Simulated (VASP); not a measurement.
Level of theory: HSE06 screened hybrid, VASP's PBE PAW potentials (set 64) (plane waves; VASP 6.6.1).

VASP ran on this input.

POSCAR:
```
GeSi62
1.0
 10.9370747000   0.0000000000   0.0000000000
  0.0000000000  10.9370747000   0.0000000000
  0.0000000000   0.0000000000  10.9370747000
Si Ge
62 1
Cartesian
  5.4688461474   0.0028806494   0.0047089444
  6.8222815330   1.3900661370   1.3904810962
  8.1903281155   2.7452713656   0.0126118788
  9.5448711589   4.1148352627   1.3902432969
  8.1902224929   0.0131581540   2.7455529296
  9.5425537240   1.3918221970   4.1146628167
 10.9348216889  10.9356014760   0.0013660013
  1.3599307317   1.3745246589   1.3736211701
  2.7354591482   2.7376562326   0.0046601388
  4.1116898015   4.0986009569   1.3863898253
  5.4695823591   5.4660630118   0.0088824129
  6.8360099231   6.8259393797   1.3840746183
  8.1955709095   8.2009519776   0.0044592258
  9.5584864957   9.5746605863   1.3745956230
  2.7338192269   0.0052741615   2.7374411529
  4.1099553620   1.3847095472   4.0986519543
  5.4840787166   2.7739069316   2.7747329345
  8.1620191174   5.4546332974   2.7733276341
  9.5522138712   6.8251507499   4.0994317295
  5.4701355169   0.0076195351   5.4653562296
  6.8361567533   1.3841505905   6.8271485357
  8.1569183895   2.7759544340   5.4516938306
  9.5502542679   4.0983452623   6.8241568914
  8.1972661200   0.0044831332   8.2009921779
  9.5602250181   1.3738779540   9.5760385669
 10.9334930246   5.4672971864   0.0038142884
  1.3609755909   6.8364416608   1.3686868684
  2.7367691550   8.2003047937  10.9356602125
  4.1013401178   9.5740057858   1.3693097435
 10.9220878693   2.7442977647   2.7449274919
  1.3654511108   4.1035933640   4.1041076308
  2.7296094659   5.4707061183   2.7336134917
  4.1198263869   6.8156910334   4.0768651812
  5.4652543617   8.2051006255   2.7336644104
  6.8331136807   9.5694232510   4.1039047327
 10.9324687293   0.0029987228   5.4652964356
  1.3592371276   1.3672375802   6.8343206952
  2.7295542129   2.7323208257   5.4717985472
  4.1202556058   4.0773999724   6.8148672026
  6.8591097183   6.8161939277   6.8161343600
  8.2039871361   8.2045119505   5.4717438903
  9.5684177489   9.5763612227   6.8337692665
  2.7345391171  10.9364659938   8.2006816656
  4.1022174549   1.3678119833   9.5743728526
  5.4646511810   2.7343740625   8.2066931062
  6.8322709288   4.1050182363   9.5697882497
  8.2033174175   5.4718629349   8.2053619669
  9.5674498517   6.8348806975   9.5765421536
 10.9292211060   8.2025075457   2.7387789212
  1.3724532841   9.5641320551   4.1030134421
 10.9293787552   5.4667456931   5.4673786424
  1.3741104128   6.8307080132   6.8319968129
  2.7495336716   8.1880627925   5.4613805352
  4.1079930539   9.5645619937   6.8303282681
 10.9304546232   2.7378639354   8.2013431541
  1.3718511949   4.1034779418   9.5647600958
  2.7498652640   5.4605805658   8.1881435913
  4.1069172176   6.8297834662   9.5636903876
  5.4762390258   8.1869494136   8.1872455382
  6.8314563147   9.5653575827   9.5642485721
 10.9362544391   8.2007845342   8.2009526950
  1.3684055428   9.5665925502   9.5674044738
  5.6408464722   5.2961078740   5.2949353266
```

**KPOINTS**
```
Automatic mesh
0
Gamma
1 1 1
0 0 0
```

### INCAR
```
AEXX  =  0.25
ALGO  =  Normal
EDIFF  =  1E-5
ENCUT  =  400
GGA  =  PE
HFSCREEN  =  0.2
ISIF  =  0
ISMEAR  =  0
ISPIN  =  2
ISYM  =  0
LASPH  =  .TRUE.
LCHARG  =  .FALSE.
LHFCALC  =  .TRUE.
LMAXMIX  =  4
LORBIT  =  10
LREAL  =  Auto
LWAVE  =  .FALSE.
MAGMOM  =  63*0.0476
NELECT  =  253.0
NELM  =  50
NELMIN  =  4
NUPDOWN  =  3
PREC  =  Normal
PRECFOCK  =  Fast
SIGMA  =  0.05
SYSTEM  =  GeSi62
```

POTCAR, in this order: Si Ge (PBE.64 set). Program: vasp_gam. Read from the step before: WAVECAR.

The resulting files:

### OUTCAR
```
 ion  position               nearest neighbor table
   1  0.500  0.000  0.000-  29 2.37  44 2.37  60 2.38   2 2.38
   2  0.624  0.127  0.127-   5 2.37   3 2.37  17 2.37   1 2.38
   3  0.749  0.251  0.001-  46 2.37   2 2.37   4 2.37  25 2.38
   4  0.873  0.376  0.127-   3 2.37  30 2.37  18 2.37  26 2.38
   5  0.749  0.001  0.251-  35 2.37   2 2.37   6 2.37  14 2.38
   6  0.872  0.127  0.376-   5 2.37  30 2.37  22 2.37  36 2.38
   7  1.000  1.000  0.000-   8 2.37  14 2.37  62 2.37  25 2.37
   8  0.124  0.126  0.126-  15 2.37   9 2.37   7 2.37  30 2.38
   9  0.250  0.250  0.000-  44 2.37  56 2.37   8 2.37  10 2.38
  10  0.376  0.375  0.127-  17 2.36  32 2.37  11 2.37   9 2.38
  11  0.500  0.500  0.001-  46 2.37  12 2.37  10 2.37  58 2.37
  12  0.625  0.624  0.127-  18 2.36  34 2.37  11 2.37  13 2.38
  13  0.749  0.750  0.000-  48 2.37  60 2.37  14 2.37  12 2.38
  14  0.874  0.875  0.126-  13 2.37  49 2.37   7 2.37   5 2.38
  15  0.250  0.000  0.250-  29 2.37  50 2.37   8 2.37  16 2.38
  16  0.376  0.127  0.375-  17 2.36  38 2.37  20 2.37  15 2.38
  17  0.501  0.254  0.254-  10 2.36  16 2.36   2 2.37
  18  0.746  0.499  0.254-  12 2.36  19 2.36   4 2.37
  19  0.873  0.624  0.375-  18 2.36  41 2.37  51 2.37  49 2.38
  20  0.500  0.001  0.500-  35 2.37  16 2.37  21 2.37  54 2.37
  21  0.625  0.127  0.624-  22 2.36  45 2.37  20 2.37  24 2.38
  22  0.746  0.254  0.498-  21 2.36  23 2.36   6 2.37
  23  0.873  0.375  0.624-  22 2.36  47 2.37  51 2.37  55 2.38
  24  0.749  0.000  0.750-  42 2.37  60 2.37  25 2.37  21 2.38
...
```

File OSZICAR:
```
       N       E                     dE             d eps       ncg     rms          rms(c)
DAV:   1    -0.380270496198E+03   -0.38027E+03   -0.12595E+01   640   0.807E+00    0.190E+01
DAV:   2    -0.380418918607E+03   -0.14842E+00   -0.38724E-01   688   0.127E+00    0.124E+01
DAV:   3    -0.380414980547E+03    0.39381E-02   -0.27185E-02   736   0.282E-01    0.743E+00
DAV:   4    -0.380409808423E+03    0.51721E-02   -0.52944E-03   704   0.130E-01    0.430E+00
DAV:   5    -0.380407761144E+03    0.20473E-02   -0.13330E-03   752   0.682E-02    0.247E+00
DAV:   6    -0.380407023401E+03    0.73774E-03   -0.37073E-04   712   0.375E-02    0.142E+00
DAV:   7    -0.380406787712E+03    0.23569E-03   -0.12912E-04   720   0.220E-02    0.811E-01
DAV:   8    -0.380406715167E+03    0.72545E-04   -0.48767E-05   648   0.135E-02    0.464E-01
DAV:   9    -0.380406698016E+03    0.17150E-04   -0.18124E-05   456   0.865E-03    0.266E-01
DAV:  10    -0.380406696443E+03    0.15731E-05   -0.89304E-06   392   0.622E-03
   1 F= -.38040670E+03 E0= -.38040670E+03  d E =-.112128E-11  mag=     3.0000
```

OUTCAR:
```
------------------------ aborting loop because EDIFF is reached ----------------------------------------
  volume of cell :     1308.29
      direct lattice vectors                 reciprocal lattice vectors
    10.937074700  0.000000000  0.000000000     0.091432127  0.000000000  0.000000000
     0.000000000 10.937074700  0.000000000     0.000000000  0.091432127  0.000000000
     0.000000000  0.000000000 10.937074700     0.000000000  0.000000000  0.091432127
 POSITION                                       TOTAL-FORCE (eV/Angst)
 -----------------------------------------------------------------------------------
      5.46885      0.00288      0.00471         0.010850      0.016550      0.010264
      6.82228      1.39007      1.39048        -0.059446      0.022005      0.018004
      8.19033      2.74527      0.01261         0.053242     -0.049155     -0.000225
      9.54487      4.11484      1.39024        -0.008266      0.046494      0.016056
      8.19022      0.01316      2.74555         0.053492     -0.005295     -0.055827
      9.54255      1.39182      4.11466         0.001402      0.009289      0.054742
     10.93482     10.93560      0.00137        -0.031548      0.026014      0.016661
      1.35993      1.37452      1.37362        -0.002809     -0.004359      0.003443
      2.73546      2.73766      0.00466         0.007007      0.006131      0.015294
      4.11169      4.09860      1.38639        -0.028229     -0.045477     -0.013322
      5.46958      5.46606      0.00888        -0.026828      0.026225     -0.001430
      6.83601      6.82594      1.38407         0.050281      0.008770      0.006785
      8.19557      8.20095      0.00446         0.009699      0.001276      0.010395
      9.55849      9.57466      1.37460         0.007744      0.001552      0.007282
      2.73382      0.00527      2.73744         0.015384      0.007591      0.003299
      4.10996      1.38471      4.09865        -0.009997     -0.001605     -0.045520
      5.48408      2.77391      2.77473        -0.078569     -0.111317     -0.103178
      8.16202      5.45463      2.77333         0.109167      0.074071     -0.106841
      9.55221      6.82515      4.09943        -0.000174      0.009977     -0.044242
      5.47014      0.00762      5.46536        -0.025289      0.014288      0.035885
      6.83616      1.38415      6.82715         0.042128      0.011221     -0.002873
      8.15692      2.77595      5.45169         0.116539     -0.107941      0.085994
      9.55025      4.09835      6.82416         0.000064     -0.040965      0.015765
      8.19727      0.00448      8.20099         0.007957      0.014345     -0.000679
      9.56023      1.37388      9.57604         0.011048      0.001109     -0.006020
     10.93349      5.46730      0.00381        -0.019860     -0.016180      0.018251
      1.36098      6.83644      1.36869        -0.021052     -0.007041     -0.008440
      2.73677      8.20030     10.93566        -0.005812     -0.001934      0.006659
      4.10134      9.57401      1.36931        -0.000579      0.019839     -0.018177
     10.92209      2.74430      2.74493        -0.000343     -0.044186     -0.053229
      1.36545      4.10359      4.10411        -0.000271     -0.002970      0.003284
      2.72961      5.47071      2.73361         0.006300      0.025527     -0.054811
      4.11983      6.81569      4.07687         0.087268     -0.090247      0.173953
      5.46525      8.20510      2.73366        -0.022279      0.003946     -0.047959
      6.83311      9.56942      4.10390        -0.006686     -0.002649      0.008701
     10.93247      0.00300      5.46530        -0.021375      0.026035     -0.018518
      1.35924      1.36724      6.83432        -0.006576     -0.005183      0.006635
      2.72955      2.73232      5.47180         0.005071     -0.044109      0.013113
      4.12026      4.07740      6.81487         0.090925      0.165077     -0.084298
      6.85911      6.81619      6.81613        -0.166494     -0.094873     -0.095360
      8.20399      8.20451      5.47174         0.045258      0.014866      0.014380
      9.56842      9.57636      6.83377         0.006189      0.000131      0.007624
      2.73454     10.93647      8.20068         0.017003     -0.004718     -0.009756
      4.10222      1.36781      9.57437        -0.010240     -0.010320      0.024932
      5.46465      2.73437      8.20669        -0.017501     -0.056974     -0.014984
      6.83227      4.10502      9.56979        -0.005733      0.003629      0.005934
      8.20332      5.47186      8.20536         0.053221      0.012778      0.002156
      9.56745      6.83488      9.57654         0.014606      0.001180      0.004124
     10.92922      8.20251      2.73878         0.007467     -0.013689     -0.006842
      1.37245      9.56413      4.10301        -0.019060      0.012582     -0.000259
     10.92938      5.46675      5.46738        -0.010708      0.024103      0.027591
      1.37411      6.83071      6.83200        -0.024517     -0.003994     -0.010265
      2.74953      8.18806      5.46138         0.021400     -0.021123     -0.023560
      4.10799      9.56456      6.83033        -0.020032      0.006439      0.000058
     10.93045      2.73786      8.20134        -0.014099      0.001480     -0.003130
      1.37185      4.10348      9.56476        -0.010719     -0.002116      0.007058
      2.74987      5.46058      8.18814         0.014225     -0.028238     -0.023006
      4.10692      6.82978      9.56369         0.000942     -0.002280      0.013600
      5.47624      8.18695      8.18725         0.017381     -0.010890     -0.015446
      6.83146      9.56536      9.56425         0.003085      0.000585      0.012937
     10.93625      8.20078      8.20095         0.001066     -0.005277     -0.006155
      1.36841      9.56659      9.56740        -0.013171      0.022949      0.021931
      5.64085      5.29611      5.29494        -0.199150      0.197048      0.201559
 -----------------------------------------------------------------------------------
    total drift:                                0.014616     -0.008229     -0.010686
  FREE ENERGIE OF THE ION-ELECTRON SYSTEM (eV)
  ---------------------------------------------------
  free  energy   TOTEN  =      -380.4066964431 eV

  energy  without entropy=     -380.4066964431  energy(sigma->0) =     -380.40669644

  exchange ACFDT corr.  =         0.00000000  see jH, gK, PRB 81, 115126

 total charge

# of ion       s       p       d       tot
------------------------------------------
    1        0.753   0.958   0.000   1.711
    2        0.750   0.956   0.000   1.706
    3        0.749   0.966   0.000   1.715
    4        0.750   0.955   0.000   1.705
    5        0.749   0.967   0.000   1.716
    6        0.750   0.955   0.000   1.705
    7        0.749   0.962   0.000   1.711
    8        0.748   0.964   0.000   1.712
    9        0.753   0.958   0.000   1.711
   10        0.750   0.959   0.000   1.709
   11        0.749   0.967   0.000   1.716
   12        0.750   0.960   0.000   1.710
   13        0.753   0.959   0.000   1.711
   14        0.748   0.964   0.000   1.713
   15        0.753   0.958   0.000   1.711
   16        0.750   0.959   0.000   1.709
   17        0.792   0.883   0.000   1.675
   18        0.791   0.884   0.000   1.675
   19        0.750   0.960   0.000   1.710
   20        0.749   0.967   0.000   1.716
   21        0.750   0.960   0.000   1.709
   22        0.792   0.883   0.000   1.674
   23        0.750   0.959   0.000   1.709
   24        0.753   0.958   0.000   1.711
   25        0.748   0.964   0.000   1.712
...
```
(Selected blocks of OUTCAR.)

The cell is charged, with a uniform compensating background. The supercell is sampled at Γ alone, which is coarse: total energies, pressure and levels can be off, energies of defects by several tenths of an eV.

The cell is a supercell with a defect, built from Si (diamond): Ge_Si-vac_Si, charge -1. NUPDOWN holds it in a high-spin state (three unpaired electrons), so the energy and forces are those of this state, which needn't be the ground state: a low-spin state with one unpaired electron may lie lower. The cell's shape comes from a PBE relaxation.
